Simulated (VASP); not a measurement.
# BiP in VASP: a series of runs, part 2 of 2

VASP 6.6.1. Earlier steps stand in the parts before.

## Step 3: Single point, PBE

This run uses another cell than the first one.

Contents of INCAR:

```
  PREC = Accurate
  ENCUT = 520
  EDIFF = 1E-6
  ISMEAR = -1
  SIGMA = 0.05
  LREAL = F
  LASPH = T
  NELM = 100
  ALGO = Normal
  ISIF = 2
  LWAVE = F
  LCHARG = F
  GGA = PE
  NBANDS = 17
```

Contents of KPOINTS:

```
Automatic mesh
0
Gamma
  7 7 1
```

Contents of POSCAR:

```
BiP
1.0
    3.8921853339      0.0000000000      0.0000000000
   -1.9460926669      3.3707313754      0.0000000000
    0.0000000000      0.0000000000     14.4000000000
P Bi
1 1
Direct
    0.3333333333      0.6666666667      0.5510533789
    0.6666666667      0.3333333333      0.4489466211
```

Potentials or basis: VASP PAW PBE potentials, release 64 (P, Bi_d).

Command:

```console
cat potpaw_PBE.64/P/POTCAR potpaw_PBE.64/Bi_d/POTCAR > POTCAR
mpirun -np 1 vasp_std > vasp.out
```

OUTCAR:

```text
PREC = Accurate
   ENCUT = 520
   EDIFF = 1E-6
   ISMEAR = -1
   LREAL = F
   LASPH = T
   NELM = 100
   ISIF = 2
   GGA = PE

 ion  position               nearest neighbor table
   1  0.333  0.667  0.551-   2 2.69   2 2.69   2 2.69
   2  0.667  0.333  0.449-   1 2.69   1 2.69   1 2.69

  LATTYP: Found a hexagonal cell.
 ALAT       =     3.8921853339
 C/A-ratio  =     3.6997210473

  Lattice vectors:

 A1 = (   3.8921853339,   0.0000000000,   0.0000000000)
 A2 = (  -1.9460926669,   3.3707313754,   0.0000000000)
 A3 = (   0.0000000000,   0.0000000000,  14.4000000000)

Analysis of symmetry for initial positions (statically):
=====================================================================
 Subroutine PRICEL returns:
 Original cell was already a primitive cell.

 Routine SETGRP: Setting up the symmetry group for a
 hexagonal supercell.

 Subroutine GETGRP returns: Found  6 space group operations
 (whereof  6 operations were pure point group operations)
 out of a pool of 24 trial point group operations.
[... 142 lines left out ...]
  free energy    TOTEN  =        -8.79819087 eV

  energy without entropy =       -8.79819081  energy(sigma->0) =       -8.79819084

 E-fermi :  -1.3742     XC(G=0):  -3.6627

 val. band max:       -2.1094809466   @ k =   0.0000   0.0000   0.0000
 cond. band min:      -0.6646725285   @ k =   0.0000   0.0000   0.0000
 fundamental gap:      1.4448084181
 Fermi energy:        -1.3741848377

 k-point     1 :       0.0000    0.0000    0.0000
  band No.  band energies     occupation
      1     -24.2696      2.00000
      2     -24.2696      2.00000
      3     -24.1950      2.00000
      4     -24.1915      2.00000
      5     -24.1915      2.00000
      6     -14.6283      2.00000
[... 137 lines left out ...]
      4     -24.2017      2.00000
      5     -24.1601      2.00000
      6     -12.2778      2.00000
[... 9 lines left out ...]
     16       5.5467      0.00000
     17       6.1515      0.00000

------------------------ aborting loop because EDIFF is reached ----------------------------------------

  FORCE on cell =-STRESS in cart. coord.  units (eV):
  Direction    XX          YY          ZZ          XY          YZ          ZX
  --------------------------------------------------------------------------------------
  -------------------------------------------------------------------------------------
  Total       -0.1204812     -0.1204812     -0.0319902     -0.0000000     -0.0000000     -0.0000000
  in kB       -1.0217620     -1.0217620     -0.2712982     -0.0000000     -0.0000000     -0.0000000
  external PRESSURE =      -0.7716074 kB  Pullay stress =       0.0000000 kB

 VOLUME and BASIS-vectors are now :
 -----------------------------------------------------------------------------
  energy-cutoff  :      520.00
  volume of cell :      188.92
      direct lattice vectors                 reciprocal lattice vectors
     3.892185334  0.000000000  0.000000000     0.256925073  0.148335760  0.000000000
    -1.946092667  3.370731375  0.000000000     0.000000000  0.296671520  0.000000000
     0.000000000  0.000000000 14.400000000     0.000000000  0.000000000  0.069444444

 POSITION                                       TOTAL-FORCE (eV/Angst)
 -----------------------------------------------------------------------------------
     -0.00000      2.24715      7.93517         0.000000      0.000000      0.000068
      1.94609      1.12358      6.46483        -0.000000     -0.000000     -0.000068
 -----------------------------------------------------------------------------------
    total drift:                               -0.000000      0.000000      0.000260

  FREE ENERGIE OF THE ION-ELECTRON SYSTEM (eV)
  ---------------------------------------------------
  free  energy   TOTEN  =        -8.7981908666 eV

  energy  without entropy=       -8.7981908076  energy(sigma->0) =       -8.79819084
```

OSZICAR:

```text
N       E                     dE             d eps       ncg     rms          rms(c)
DAV:   1     0.128249096980E+03    0.12825E+03   -0.92003E+03   304   0.931E+02
DAV:   2     0.150247903709E+01   -0.12675E+03   -0.12435E+03   339   0.230E+02
DAV:   3    -0.891807236524E+01   -0.10421E+02   -0.10389E+02   336   0.790E+01
[... 12 lines left out ...]
DAV:  16    -0.879816558990E+01   -0.58506E-04   -0.48107E-06   298   0.141E-02    0.360E-03
DAV:  17    -0.879817994074E+01   -0.14351E-04   -0.60544E-07   271   0.380E-03    0.318E-03
DAV:  18    -0.879818682189E+01   -0.68811E-05   -0.41618E-07   253   0.229E-03    0.234E-03
DAV:  19    -0.879819002282E+01   -0.32009E-05   -0.30854E-07   239   0.270E-03    0.592E-04
DAV:  20    -0.879819086663E+01   -0.84380E-06   -0.16868E-07   246   0.122E-03
   1 F= -.87981909E+01 E0= -.87981908E+01  d E =-.589789E-07
```

stdout:

```text
POSCAR found type information on POSCAR P Bi
 POSCAR found :  2 types and       2 ions
 scaLAPACK will be used
 LDA part: xc-table for (Slater+PW92), standard interpolation
 POSCAR, INCAR and KPOINTS ok, starting setup
 FFT: planning ... GRIDC
 FFT: planning ... GRID_SOFT
 FFT: planning ... GRID
 WAVECAR not read
 entering main loop
```

Run time: 51 s. Hardware: 1 thread of Intel Xeon 8259CL, shared host; peak memory 0.3 GiB.

What came out:

- Free energy: -8.7982 eV
- Band gap on the k mesh: 1.44 eV

Levels at points of the mesh, in eV from the valence-band top:
```
           k point  band 8  band 9  band 10  band 11  band 12  band 13
(0.00, 0.00, 0.00)   -0.29    0.00     0.00     1.44     3.58     3.58
```

Caveat: there is no dipole correction, which matters where the two faces differ; spin-orbit coupling is left out, which moves the levels of the heavy elements.
